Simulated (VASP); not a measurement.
Here is the system:

```yaml
crystal:
  lattice:
    - [0.00000, 2.27243, 2.27243]
    - [2.27243, 0.00000, 2.27243]
    - [2.27243, 2.27243, 0.00000]
  atoms:
    - { symbol: Nb, position: [0.00000, 0.00000, 0.00000] }
    - { symbol: C, position: [0.50000, 0.50000, 0.50000] }
```

Level of theory: PBE GGA with D3 dispersion (zero damping), VASP's PBE PAW potentials (set 64) (plane waves; VASP). Run with 520 eV cut-off, 14×14×14 Γ-centred mesh, first-order Methfessel-Paxton smearing of 0.10 eV, potentials Nb_sv C.

### Question
Give the stress tensor in GPa (positive for a compressed cell).

### Answer

```
-16.12    0.00    0.00
  0.00  -16.12    0.00
  0.00    0.00  -16.12
```
The pressure is its mean diagonal, -16.12 GPa.

The compound is NbC in the rock salt structure. This cell is one point of a volume scan, at 1.06 of the reference volume. The electron count is odd and the run is not spin-polarised, which forces a metal.
